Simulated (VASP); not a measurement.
Calculation: PBEsol GGA, VASP's PBE PAW potentials (set 64) (plane waves; VASP 6.6.1).

A VASP calculation is set up with these files.

### POSCAR
```
MoSe2
1
    3.2688576282     0.0000000000     0.0000000000
   -1.6344288141     2.8309136461     0.0000000000
    0.0000000000     0.0000000000     7.2546463287
Mo Se
1 2
Direct
  0.0000000000   0.0000000000   0.0000000000
  0.3333330000   0.6666670000   0.2295927398
  0.3333330000   0.6666670000   0.7704072602
```

### INCAR
```
ISMEAR  =  0   ! Gaussian
ICHARG  =  11   ! fixed density
LORBIT  =  11
LREAL  =  .FALSE.
LWAVE  =  .FALSE.
ALGO  =  Normal   ! blocked Davidson
EDIFF  =  1E-7   ! SCF stop (eV)
SIGMA  =  0.05   ! width (eV)
NELM  =  100   ! most electronic steps
ENCUT  =  400
SYSTEM  =  MoSe2
LASPH  =  .TRUE.   ! aspherical one-centre terms
PREC  =  Accurate
GGA  =  PS   ! PBEsol
LCHARG  =  .FALSE.
LMAXMIX  =  4   ! l cut-off of mixed one-centre charges
```

KPOINTS:
```
k-points along high-symmetry lines
10
Line-mode
Reciprocal
  0.000000   0.000000   0.000000 ! GAMMA
  0.500000   0.000000   0.000000 ! M

  0.500000   0.000000   0.000000 ! M
  0.333333   0.333333   0.000000 ! K

  0.333333   0.333333   0.000000 ! K
  0.000000   0.000000   0.000000 ! GAMMA

  0.000000   0.000000   0.000000 ! GAMMA
  0.000000   0.000000   0.500000 ! A

  0.000000   0.000000   0.500000 ! A
  0.500000   0.000000   0.500000 ! L

  0.500000   0.000000   0.500000 ! L
  0.333333   0.333333   0.500000 ! H

  0.333333   0.333333   0.500000 ! H
  0.000000   0.000000   0.500000 ! A

  0.500000   0.000000   0.500000 ! L
  0.500000   0.000000   0.000000 ! M

  0.333333   0.333333   0.500000 ! H
  0.333333   0.333333   0.000000 ! K
```

POTCAR, in this order: Mo_sv Se (PBE.64 set). Program: vasp_std. Read from the step before: CHGCAR.

Output of the run:

**OUTCAR**
```
 ion  position               nearest neighbor table
   1  0.000  0.000  0.000-   2 2.52   3 2.52   2 2.52   3 2.52   2 2.52   3 2.52
   2  0.333  0.667  0.230-   1 2.52   1 2.52   1 2.52
   3  0.333  0.667  0.770-   1 2.52   1 2.52   1 2.52
  LATTYP: Found a hexagonal cell.
 ALAT       =     3.2688576282
 C/A-ratio  =     2.2193215961
 Subroutine PRICEL returns:
 Original cell was already a primitive cell.
 Subroutine GETGRP returns: Found 12 space group operations
The static configuration has the point symmetry D_3h.
The dynamic configuration has the point symmetry D_3h.
 Subroutine INISYM returns: Found 12 space group operations
   k-points           NKPTS =     90   k-points in BZ     NKDIM =     90   number of bands    NBANDS=     17
   number of dos      NEDOS =    301   number of ions     NIONS =      3
   total plane-waves  NPLWV =  27648
   dimension x,y,z NGX =    24 NGY =   24 NGZ =   48
   dimension x,y,z NGXF=    48 NGYF=   48 NGZF=   96
   ions per type =               1   2
   PREC   = accura    normal or accurate (medium, high low for compatibility)
   ISTART =      0    job   : 0-new  1-cont  2-samecut
   ICHARG =     11    charge: 1-file 2-atom 10-const
   ISPIN  =      1    spin polarized calculation?
   LNONCOLLINEAR =      F non collinear calculations
   LSORBIT =      F    spin-orbit coupling
   INIWAV =      1    electr: 0-lowe 1-rand  2-diag
   ENCUT  =  400.0 eV  29.40 Ry    5.42 a.u.   5.33  5.33 11.83*2*pi/ulx,y,z
   NELM   =    100;   NELMIN=  2; NELMDL= -5     # of ELM steps
   EDIFF  = 0.1E-06   stopping-criterion for ELM
   LREAL  =      F    real-space projection
   NLSPLINE    = F    spline interpolate recip. space projectors
   LMAXMIX     =    4 max onsite mixed and CHGCAR
   VOSKOWN=      0    Vosko Wilk Nusair interpolation
   EDIFFG = 0.1E-05   stopping-criterion for IOM
   NSW    =      0    number of steps for IOM
   NBLOCK =      1;   KBLOCK =      1    inner block; outer block
   IBRION =     -1    ionic relax: 0-MD 1-quasi-New 2-CG
   NFREE  =      0    steps in history (QN), initial steepest desc. (CG)
   ISIF   =      2    stress and relaxation
   ISYM   =      2    0-nonsym 1-usesym 2-fastsym
   TEIN   =    0.0    initial temperature
   TEBEG  =    0.0;   TEEND  =   0.0 temperature during run
   SMASS  =  -3.00    Nose mass-parameter (am)
   PSTRESS=    0.0 pullay stress
   NELECT =      26.0000    total number of electrons
   EFERMI =   0.00;   METHOD = LEGACY
   ISMEAR =     0;   SIGMA  =   0.05  broadening in eV -4-tet -1-fermi 0-gaus
   IALGO  =     38    algorithm
   LDIAG  =      T    sub-space diagonalisation (order eigenvalues)
   IMIX   =      4    mixing-type and parameters
     AMIX     =   0.40;   BMIX     =  1.00
     AMIX_MAG =   1.60;   BMIX_MAG =  1.00
     AMIN     =   0.10
   GGA     = PS    functional components
   VOSKOWN =     0    Vosko Wilk Nusair interpolation
   LHFCALC =     F    Hartree Fock is set to
   LHFONE  =     F    Hartree Fock one center treatment
   AEXX    =    0.0000 exact exchange contribution
   IVDW    =     0    specifies the selected vdW correction
   LEPSILON=     F    determine dielectric tensor
   LRPA    =     F    only Hartree local field effects (RPA)
  energy-cutoff  :      400.00
  volume of cell :       67.13
      direct lattice vectors                 reciprocal lattice vectors
     3.268857628  0.000000000  0.000000000     0.305917269  0.176621424  0.000000000
    -1.634428814  2.830913646  0.000000000     0.000000000  0.353242848  0.000000000
     0.000000000  0.000000000  7.254646329     0.000000000  0.000000000  0.137842695
 k-point     1 :   0.0000 0.0000 0.0000  plane waves:    1199
 k-point     2 :   0.0556 0.0000 0.0000  plane waves:    1215
 k-point     3 :   0.1111 0.0000 0.0000  plane waves:    1221
 k-point     4 :   0.1667 0.0000 0.0000  plane waves:    1213
 k-point     5 :   0.2222 0.0000 0.0000  plane waves:    1227
 k-point     6 :   0.2778 0.0000 0.0000  plane waves:    1227
 k-point     7 :   0.3333 0.0000 0.0000  plane waves:    1223
 k-point     8 :   0.3889 0.0000 0.0000  plane waves:    1210
...
```

**OSZICAR**
```
       N       E                     dE             d eps       ncg     rms          rms(c)
DAV:   1     0.136020518428E+03    0.13602E+03   -0.11973E+04  3548   0.116E+03
DAV:   2    -0.163703067833E+02   -0.15239E+03   -0.14951E+03  4105   0.288E+02
DAV:   3    -0.211442009477E+02   -0.47739E+01   -0.47414E+01  3574   0.474E+01
DAV:   4    -0.212091329558E+02   -0.64932E-01   -0.64604E-01  3922   0.515E+00
DAV:   5    -0.212096601320E+02   -0.52718E-03   -0.52705E-03  3665   0.471E-01
DAV:   6    -0.212096686197E+02   -0.84877E-05   -0.84873E-05  3946   0.556E-02
DAV:   7    -0.212096687861E+02   -0.16643E-06   -0.16643E-06  3770   0.710E-03
DAV:   8    -0.212096687912E+02   -0.50504E-08   -0.50098E-08  3309   0.109E-03
   1 F= -.21209669E+02 E0= -.21209669E+02  d E =-.676848E-12
```

**OUTCAR**
```
 val. band max:        4.8603730534   @ k =   0.3333   0.3333   0.5000

 cond. band min:       6.1745661079   @ k =   0.1852   0.1852   0.0000



 k-point     1 :       0.0000    0.0000    0.0000
  band No.  band energies     occupation
      1     -55.8526      2.00000
      2     -30.0700      2.00000
      3     -29.8514      2.00000
      4     -29.8514      2.00000
      5      -9.5667      2.00000
      6      -8.4359      2.00000
      7      -0.9592      2.00000
      8       2.6884      2.00000
      9       2.6884      2.00000
     10       3.5492      2.00000
     11       3.7217      2.00000
     12       3.7218      2.00000
     13       4.1495      2.00000
     14       7.8445      0.00000
     15       7.8446      0.00000
     16       8.0446      0.00000
     17       8.0446      0.00000

 k-point     2 :       0.0556    0.0000    0.0000
  band No.  band energies     occupation
      1     -55.8518      2.00000
      2     -30.0685      2.00000
      3     -29.8605      2.00000
      4     -29.8535      2.00000
      5      -9.5222      2.00000
      6      -8.4120      2.00000
      7      -0.9047      2.00000
      8       2.5704      2.00000
      9       2.7334      2.00000
     10       3.2006      2.00000
     11       3.6467      2.00000
     12       4.0003      2.00000
     13       4.1555      2.00000
     14       7.7121      0.00000
     15       7.7774      0.00000
     16       7.9151      0.00000
     17       7.9731      0.00000

 k-point     3 :       0.1111    0.0000    0.0000
  band No.  band energies     occupation
      1     -55.8494      2.00000
      2     -30.0632      2.00000
      3     -29.8860      2.00000
      4     -29.8594      2.00000
      5      -9.3910      2.00000
      6      -8.3418      2.00000
      7      -0.7479      2.00000
      8       2.2482      2.00000
      9       2.7475      2.00000
     10       2.8645      2.00000
     11       3.4461      2.00000
     12       4.1582      2.00000
...
```

The density is held fixed in this step, so its total energy and stress have no physical meaning. Without a dispersion term in the relaxation, distances and binding between the weakly bound layers, chains or molecules are unreliable, and so is what depends on them.

The structure comes from a computed database's MoSe2 entry (P-6m2); how it stands against other phases isn't given here. It was relaxed first, which changed the volume by -60 %.
